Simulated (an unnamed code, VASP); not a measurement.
# Al10In11Ga11P32 (random zinc-blende (Al, Ga, In)P solid solution): VASP beside the unnamed code, part 2 of 2

Wanted: the spread between two codes on one cell, functional and k mesh. The cell is taken from a series of runs on this material, whose earlier steps may have relaxed, scaled, displaced or heated it; both programs get it as it stands.

VASP 6.6.1 and the unnamed code.

So far. Step 2 (VASP: single point, LDA, pair 1): The run ends at a pressure of -0.58 GPa, with forces up to 1.9 eV/Å.

## (4) Comparison

Known differences besides the potentials themselves: the cutoff is 420 eV in the unnamed code and 400 eV in VASP (PREC = Accurate, projectors in real space); VASP's log shows a relativistic correction to its local exchange, the unnamed code's none. Total energies have different zeros and are not compared.

Both answers:

| quantity | unnamed code | VASP | difference |
| --- | --- | --- | --- |
| gap on the k mesh (eV) | 1.352 | 1.368 | -0.016 |

Forces on 8 of the 64 atoms, those with the largest forces and the largest differences (eV/Å; atoms numbered as in POSCAR):

| atom | unnamed code x, y, z | VASP x, y, z |
| --- | --- | --- |
| P15 | 1.411, 0.521, -0.977 | 1.408, 0.523, -0.978 |
| P17 | -0.405, 0.233, -1.682 | -0.406, 0.230, -1.681 |
| P19 | 0.856, 1.439, 0.663 | 0.854, 1.438, 0.660 |
| P24 | 1.643, -0.330, -0.457 | 1.641, -0.325, -0.457 |
| P33 | -1.774, 0.110, -0.265 | -1.774, 0.112, -0.264 |
| P34 | 1.259, -1.157, -0.938 | 1.259, -1.154, -0.937 |
| P43 | -1.639, -0.589, 0.260 | -1.635, -0.588, 0.258 |
| In57 | 0.015, -0.093, -0.856 | 0.013, -0.094, -0.849 |

The forces differ by 1.7 meV/Å r.m.s., which is 0.3 % of the r.m.s. force of 0.590 eV/Å (both taken over all components). A gap on the mesh is an upper bound, since the band edges may lie between its points. VASP's last cycles still show a density residual of 8e-03, so its state may not be settled.

## (5) VASP: single point, LDA, pair 2

A single point takes one fixed geometry, so differences don't come from the geometry; what else differs is listed under the comparison. The cell compared in this pair holds 1374.26 Å³, against 1400.42 Å³ for the pair before.

INCAR reads:

```
SYSTEM = Al10In11Ga11P32
PREC = Accurate
ENCUT = 500
EDIFF = 1E-06
NELM = 120
ISMEAR = -1
SIGMA = 0.05
LREAL = Auto
ALGO = Normal
GGA = PW92
NBANDS = 288
LORBIT = 11
LWAVE = .FALSE.
LCHARG = .FALSE.
ISIF = 2
LASPH = .TRUE.
GGA_COMPAT = .FALSE.
EFERMI = MIDGAP
NCORE = 2
```

POSCAR reads:

```
Al10In11Ga11P32
1.0
   11.1282900000      0.0008400000      0.0026900000
    0.0008400000     11.1173400000      0.0021400000
    0.0026900000      0.0021400000     11.1081100000
Ga P Al In
11 32 10 11
Direct
    0.9971900000      0.9971700000      0.0043000000
    0.2562400000      0.5024700000      0.7495800000
    0.5025900000      0.9936500000      0.9995600000
    0.5037300000      0.9963400000      0.4999700000
    0.5021900000      0.2501000000      0.7484400000
    0.7453800000      0.9994800000      0.7500500000
    0.7459000000      0.2481400000      0.5010500000
    0.5022600000      0.7525500000      0.2501600000
    0.7449900000      0.7544900000      0.0043200000
    0.5030200000      0.5049200000      0.5027800000
    0.7427900000      0.7532500000      0.4960800000
    0.1173800000      0.1172000000      0.1321900000
    0.1198500000      0.3673100000      0.3653100000
    0.3751000000      0.1093900000      0.3761300000
    0.3821600000      0.3821900000      0.1193000000
    0.1189100000      0.1277100000      0.6314100000
    0.1243700000      0.3771100000      0.8604500000
    0.3913900000      0.1233400000      0.8755900000
    0.3843700000      0.3825000000      0.6303900000
    0.1250500000      0.6412800000      0.1258800000
    0.1305700000      0.8664100000      0.3707600000
    0.3856500000      0.6315200000      0.3804400000
    0.3780600000      0.8742500000      0.1248900000
    0.1387400000      0.6256700000      0.6240000000
    0.1259900000      0.8760400000      0.8902700000
    0.3745800000      0.6289600000      0.8748900000
    0.3831000000      0.8695900000      0.6192100000
    0.6245100000      0.1084400000      0.1247000000
    0.6301100000      0.3830800000      0.3847400000
    0.8620700000      0.1306900000      0.3675200000
    0.8716200000      0.3762600000      0.1386600000
    0.6232900000      0.1245500000      0.6245800000
    0.6116600000      0.3745700000      0.8769400000
    0.8811500000      0.1149800000      0.8694300000
    0.8720900000      0.3613700000      0.6258700000
    0.6234400000      0.6275900000      0.1259100000
    0.6243700000      0.8759600000      0.3731400000
    0.8674100000      0.6360700000      0.3702500000
    0.8723900000      0.8754900000      0.1256800000
    0.6194700000      0.6343300000      0.6187500000
    0.6243700000      0.8738300000      0.8747500000
    0.8638700000      0.6319300000      0.8828400000
    0.8588300000      0.8741400000      0.6233200000
    0.9941600000      0.2459300000      0.2496500000
    0.2498900000      0.9934700000      0.2487300000
    0.9975900000      0.2472600000      0.7504600000
    0.9970900000      0.7545500000      0.2489600000
    0.2540800000      0.7526900000      0.0025400000
    0.2568300000      0.7499400000      0.4984700000
    0.7485300000      0.9959800000      0.2496700000
    0.4994700000      0.5068800000      0.9983400000
    0.7469400000      0.5054700000      0.2534900000
    0.5002300000      0.7509500000      0.7499200000
    0.2491400000      0.2475100000      0.9982600000
    0.9946700000      0.9997600000      0.4952300000
    0.2544500000      0.9974600000      0.7522600000
    0.2532200000      0.2503800000      0.5020900000
    0.9999600000      0.5021000000      0.0026200000
    0.2523100000      0.5067100000      0.2506700000
    0.9972600000      0.5001900000      0.4980400000
    0.9995300000      0.7522700000      0.7514700000
    0.5037700000      0.2481300000      0.2530300000
    0.7498100000      0.2456500000      0.9997500000
    0.7438600000      0.5002100000      0.7480300000
```

KPOINTS reads:

```
Automatic mesh
0
Gamma
1 1 1
0 0 0
```

PAW data sets: Ga_d, P, Al and In_d (LDA family, release 64).

The run is started by

```bash
$ mpirun -np 8 vasp_gam
```

Numbers of over 12 decimals in the logs are rounded to 6 here.

The program printed:

```text
[banner, memory and clock lines left out]
running    8 mpi-ranks, on    1 nodes
[...]
[... a notice as in an earlier step ...]

 LDA part: xc-table for (Slater(with rela. corr.)+PW92), standard interpolation
 POSCAR, INCAR and KPOINTS ok, starting setup
[...]
entering main loop
       N       E                     dE             d eps       ncg     rms          rms(c)
DAV:   1     0.784548172234E+04    0.78455E+04   -0.18621E+05   592   0.228E+03
DAV:   2     0.187496958415E+04   -0.59705E+04   -0.57385E+04   576   0.687E+02
DAV:   3     0.219913085757E+02   -0.18530E+04   -0.17376E+04   688   0.282E+02
DAV:   4    -0.309079661338E+03   -0.33107E+03   -0.30345E+03   712   0.110E+02
[...]
DAV:  16    -0.330039432925E+03   -0.22952E-05   -0.40555E-05   768   0.369E-02    0.334E-02
DAV:  17    -0.330039432948E+03   -0.22446E-07   -0.19903E-05   864   0.248E-02    0.133E-02
DAV:  18    -0.330039432889E+03    0.59154E-07   -0.28245E-06   448   0.177E-02
   1 F= -.33003943E+03 E0= -.33003943E+03  d E =-.815077E-05
```

Hardware: 8 MPI ranks of AMD EPYC 9R45 (Zen 5), shared host.

OUTCAR, selected parts (step 5):

```text
  Total        0.1361899      0.0966056      0.1284885      0.0043880      0.0194249     -0.0079198
  in kB        0.1587764      0.1126272      0.1497977      0.0051158      0.0226465     -0.0092333
  external PRESSURE =       0.1404004 kB  Pullay stress =       0.0000000 kB

 POSITION                                       TOTAL-FORCE (eV/Angst)
 -----------------------------------------------------------------------------------
     11.09787     11.08672      0.05258        -0.004419     -0.001681     -0.005235
      2.85395      5.58795      8.32818         0.000485      0.001574     -0.001027
      5.59649     11.04931     11.10670        -0.005166      0.006070     -0.006679
      5.60784     11.07814      5.55721        -0.006524     -0.001440     -0.001409
      5.59074      2.78247      8.31564         0.003875      0.000742      0.001850
      8.29766     11.11379      8.33578         0.003764     -0.002268      0.000099
      8.30215      2.76036      5.56826         0.005395      0.009162     -0.002079
      5.59060      8.36731      2.78177         0.002225      0.002404     -0.000043
      8.29111      8.38856      0.05161         0.006606      0.001760      0.001472
      5.59953      5.61487      5.58737        -0.002173     -0.000019      0.007867
      8.26795      8.37582      5.51412         0.003490     -0.000592      0.001972
      1.30669      1.30333      1.46895         0.001696     -0.002858     -0.001301
      1.33502      4.08439      4.05901        -0.003243     -0.000313      0.000493
      4.17533      1.21725      4.17934         0.002454      0.004594     -0.001937
[...]
-----------------------------------------------------------------------------------
    total drift:                               -0.008569      0.006483     -0.008476

  FREE ENERGIE OF THE ION-ELECTRON SYSTEM (eV)
  ---------------------------------------------------
  free  energy   TOTEN  =      -330.0394328886 eV

  energy  without entropy=     -330.0394247378  energy(sigma->0) =     -330.03942881

[... 1 part as in an earlier step ...]

[... 1 further part left out ...]
```

The run ends at a pressure of 0.01 GPa, with forces up to 0.011 eV/Å.

## (6) the unnamed code: single point, LDA, pair 2

The same cell, functional (in two slightly different forms), mesh and smearing now go to the unnamed code, which takes its cutoff from its data sets.

The cell is taken from a series of runs on this material, whose earlier steps may have relaxed, scaled, displaced or heated it; both programs get it as it stands.

input.yaml reads:

```yaml
crystal:
  lattice:
    - [11.12829, 0.00084, 0.00269]
    - [0.00084, 11.11734, 0.00214]
    - [0.00269, 0.00214, 11.10811]
  atoms:
    - { symbol: Ga, position: [0.99719, 0.99717, 0.0043] }
    - { symbol: P, position: [0.11738, 0.1172, 0.13219] }
    - { symbol: Al, position: [0.99416, 0.24593, 0.24965] }
    - { symbol: P, position: [0.11985, 0.36731, 0.36531] }
    - { symbol: Al, position: [0.24989, 0.99347, 0.24873] }
    - { symbol: P, position: [0.3751, 0.10939, 0.37613] }
    - { symbol: In, position: [0.24914, 0.24751, 0.99826] }
    - { symbol: P, position: [0.38216, 0.38219, 0.1193] }
    - { symbol: In, position: [0.99467, 0.99976, 0.49523] }
    - { symbol: P, position: [0.11891, 0.12771, 0.63141] }
    - { symbol: Al, position: [0.99759, 0.24726, 0.75046] }
    - { symbol: P, position: [0.12437, 0.37711, 0.86045] }
    - { symbol: In, position: [0.25445, 0.99746, 0.75226] }
    - { symbol: P, position: [0.39139, 0.12334, 0.87559] }
    - { symbol: In, position: [0.25322, 0.25038, 0.50209] }
    - { symbol: P, position: [0.38437, 0.3825, 0.63039] }
    - { symbol: In, position: [0.99996, 0.5021, 0.00262] }
    - { symbol: P, position: [0.12505, 0.64128, 0.12588] }
    - { symbol: Al, position: [0.99709, 0.75455, 0.24896] }
    - { symbol: P, position: [0.13057, 0.86641, 0.37076] }
    - { symbol: In, position: [0.25231, 0.50671, 0.25067] }
    - { symbol: P, position: [0.38565, 0.63152, 0.38044] }
    - { symbol: Al, position: [0.25408, 0.75269, 0.00254] }
    - { symbol: P, position: [0.37806, 0.87425, 0.12489] }
    - { symbol: In, position: [0.99726, 0.50019, 0.49804] }
    - { symbol: P, position: [0.13874, 0.62567, 0.624] }
    - { symbol: In, position: [0.99953, 0.75227, 0.75147] }
    - { symbol: P, position: [0.12599, 0.87604, 0.89027] }
    - { symbol: Ga, position: [0.25624, 0.50247, 0.74958] }
    - { symbol: P, position: [0.37458, 0.62896, 0.87489] }
    - { symbol: Al, position: [0.25683, 0.74994, 0.49847] }
    - { symbol: P, position: [0.3831, 0.86959, 0.61921] }
    - { symbol: Ga, position: [0.50259, 0.99365, 0.99956] }
    - { symbol: P, position: [0.62451, 0.10844, 0.1247] }
    - { symbol: In, position: [0.50377, 0.24813, 0.25303] }
    - { symbol: P, position: [0.63011, 0.38308, 0.38474] }
    - { symbol: Al, position: [0.74853, 0.99598, 0.24967] }
    - { symbol: P, position: [0.86207, 0.13069, 0.36752] }
    - { symbol: In, position: [0.74981, 0.24565, 0.99975] }
    - { symbol: P, position: [0.87162, 0.37626, 0.13866] }
    - { symbol: Ga, position: [0.50373, 0.99634, 0.49997] }
    - { symbol: P, position: [0.62329, 0.12455, 0.62458] }
    - { symbol: Ga, position: [0.50219, 0.2501, 0.74844] }
    - { symbol: P, position: [0.61166, 0.37457, 0.87694] }
    - { symbol: Ga, position: [0.74538, 0.99948, 0.75005] }
    - { symbol: P, position: [0.88115, 0.11498, 0.86943] }
    - { symbol: Ga, position: [0.7459, 0.24814, 0.50105] }
    - { symbol: P, position: [0.87209, 0.36137, 0.62587] }
    - { symbol: Al, position: [0.49947, 0.50688, 0.99834] }
    - { symbol: P, position: [0.62344, 0.62759, 0.12591] }
    - { symbol: Ga, position: [0.50226, 0.75255, 0.25016] }
    - { symbol: P, position: [0.62437, 0.87596, 0.37314] }
    - { symbol: Al, position: [0.74694, 0.50547, 0.25349] }
    - { symbol: P, position: [0.86741, 0.63607, 0.37025] }
    - { symbol: Ga, position: [0.74499, 0.75449, 0.00432] }
    - { symbol: P, position: [0.87239, 0.87549, 0.12568] }
    - { symbol: Ga, position: [0.50302, 0.50492, 0.50278] }
    - { symbol: P, position: [0.61947, 0.63433, 0.61875] }
    - { symbol: Al, position: [0.50023, 0.75095, 0.74992] }
    - { symbol: P, position: [0.62437, 0.87383, 0.87475] }
    - { symbol: In, position: [0.74386, 0.50021, 0.74803] }
    - { symbol: P, position: [0.86387, 0.63193, 0.88284] }
    - { symbol: Ga, position: [0.74279, 0.75325, 0.49608] }
    - { symbol: P, position: [0.85883, 0.87414, 0.62332] }
kpoints:
  mp_grid: { grid: [1, 1, 1] }
hamiltonian:
  xc: lda
  pseudopotentials: { kind: paw, paw: { folder: soft_1 }, xc_functional: pbe }
scf:
  occupations: { method: fermi_dirac, width: 0.05 }
output:
  forces: true
  stress: true
  populations: intrinsic
  dos:
    method: { smearing: { sigma: 0.08 } }
    de: 0.1
    projected: { site_lists: { Al: [Al], Ga: [Ga], In: [In], P: [P] } }
  eigenvalues: true
  write_density: true
  write_potential: true
  volumetric_format: npy
```

The run is started by

```bash
$ dft run input.yaml --threads 4 --pin off --max-ram 8192MiB --backend cpu --events-out ev --progress --plain --runs-dir out
```

The program printed:

```text
[...]
Crystal: 64 atoms, lattice volume = 1374.262 Å³
Basis set: ecut = 420 eV, 26929 PW (Γ)
Bands: 302, of which v1, the nominal top of the filled ones, is band 238 counted from 1 (237 counted from 0)
Symmetry: 1 space group operations
[...]
k-points: 1
[...]
--- intrinsic populations: 64 sites ---
  site symbol       q [e]
     0     Ga     12.9325
     1      P      5.2756
     2     Al      2.6041
     3      P      5.2996
     4     Al      2.6030
     5      P      5.2431
     6     In     12.7385
     7      P      5.2964
[...]
60     In     12.7526
    61      P      5.2117
    62     Ga     12.9401
    63      P      5.1578
  spilling = 0.000000 (of n_electrons = 476.000000)
[key lines of the parts left out:]
SCF converged after 11 iterations
Free energy (F): -129186.172154 eV
Fermi energy:    7.258852 eV
P = ⅓ Tr σ = -0.0046 GPa (-0.046 kbar)
```

Elapsed: 17 s, on 4 threads of Intel Xeon Platinum 8375C at 2.90GHz (Ice Lake), shared host; peak memory 1.5 GiB.

## (7) Differences

What differs besides the data sets and the points named for the pairs above, as far as they apply: the cutoff is 420 eV in the unnamed code and 500 eV in VASP (PREC = Accurate, projectors in real space). Total energies have different zeros and are not compared.

The two programs side by side:

| quantity | unnamed code | VASP | difference |
| --- | --- | --- | --- |
| pressure (GPa) | 0.00 | 0.01 | -0.02 |
| gap on the k mesh (eV) | 1.362 | 1.363 | -0.001 |

The largest component of a force difference here is 9 meV/Å. A gap on the mesh is an upper bound, since the band edges may lie between its points.

## (8) Outcome

```yaml
r_m_s_force_difference_single_point_lda_pair_1: 0.28 % of the r.m.s. force
difference_in_gap_on_the_k_mesh_single_point_lda_pair_2: -0.0015 eV
```

The r.m.s. force difference is 0.28 % of the r.m.s. force (single point, LDA, pair 1), within the 3 % picked in this series as the mark of a large difference. Such differences can come from data sets, numerical settings and the points named under the comparisons, not from the functional's error against experiment.

[Lines on the potential files, build, host, timing and source positions are cut from VASP's logs without a mark.]

[Logs are printed without paths, hosts, clocks, repeated set-up lines and the standing remarks that a program may print on its own settings, such as how far it seeks lower states.]

[Hosts, paths, dates, database ids (printed as entryN), source tags and the programs' standing remarks are cut or masked in the printed files.]

[VASP runs that did not converge can be left out without a line of their own.]
